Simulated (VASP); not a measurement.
Given:

```
Zr
1.0
    1.57180    -2.72244     0.00000
    1.57180     2.72244     0.00000
    0.00000     0.00000     5.09657
Zr
2
Direct
  0.33333   0.66667   0.25000
  0.66667   0.33333   0.75000
```

Computed with LDA (Ceperley-Alder, Perdew-Zunger), VASP's LDA PAW potentials (set 64) (plane waves; VASP). Numerical set-up: 520 eV cut-off, 15×15×8 Γ-centred mesh, tetrahedra with Blöchl corrections, potentials Zr_sv.

Q: Tabulate the total density of states (states/eV per cell) against energy (eV; zero at the valence-band maximum or, without a gap, the Fermi level), up to 0.71 eV. The run holds only 16 bands, semicore ones included, so that higher up empty states are missing.

A: 
```
E (eV) | DOS (states/eV)
    -9.98 |  0.00
    -9.65 |  0.00
    -9.32 |  0.00
    -8.99 |  0.00
    -8.55 |  0.00
    -8.22 |  0.00
    -7.89 |  0.00
    -7.56 |  0.00
    -7.22 |  0.00
    -6.89 |  0.00
    -6.56 |  0.00
    -6.23 |  0.00
    -5.79 |  0.00
    -5.46 | # 0.08
    -5.13 | # 0.14
    -4.80 | # 0.19
    -4.47 | ## 0.24
    -4.14 | ## 0.31
    -3.81 | ### 0.41
    -3.48 | #### 0.57
    -3.04 | ############### 2.00
    -2.71 | ################## 2.28
    -2.38 | ##################### 2.77
    -2.05 | ################## 2.32
    -1.72 | ############# 1.67
    -1.39 | ###################### 2.85
    -1.06 | ####################### 3.00
    -0.73 | ########################## 3.41
    -0.28 | ######## 0.99
     0.05 | ###################### 2.83
     0.38 | ######################### 3.20
     0.71 | ######################## 3.08
```
Within 2 eV below the Fermi level the largest weight inside VASP's projection spheres is Zr d.

The compound is Zr in the hcp structure. It was relaxed first, which changed the volume by -6 %.
